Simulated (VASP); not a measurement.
Here is the system:

```
CaO
1.0
    0.00000     2.41955     2.41955
    2.41955     0.00000     2.41955
    2.41955     2.41955     0.00000
Ca O
1 1
Direct
  0.00000   0.00000   0.00000
  0.53100   0.46900   0.53100
```

Method: PBE GGA, VASP's PBE PAW potentials (set 64) (plane waves; VASP). Settings: 600 eV cut-off, 10×10×10 Γ-centred mesh, Gaussian smearing of 0.050 eV, potentials Ca_sv O.

### Question
Which forces act on the atoms, in eV/Å?

### Answer

| atom | Fx | Fy | Fz |
|---|---|---|---|
| Ca1 | 0.000 | 0.488 | 0.000 |
| O2 | 0.000 | -0.488 | 0.000 |

### Question
Give the stress tensor in GPa (positive for a compressed cell).

### Answer

```
-0.26   0.00   0.00
 0.00   2.99   0.00
 0.00   0.00  -0.26
```
The pressure is its mean diagonal, 0.82 GPa.

The compound is CaO in the rock salt structure. This cell was strained or had an atom moved on purpose.
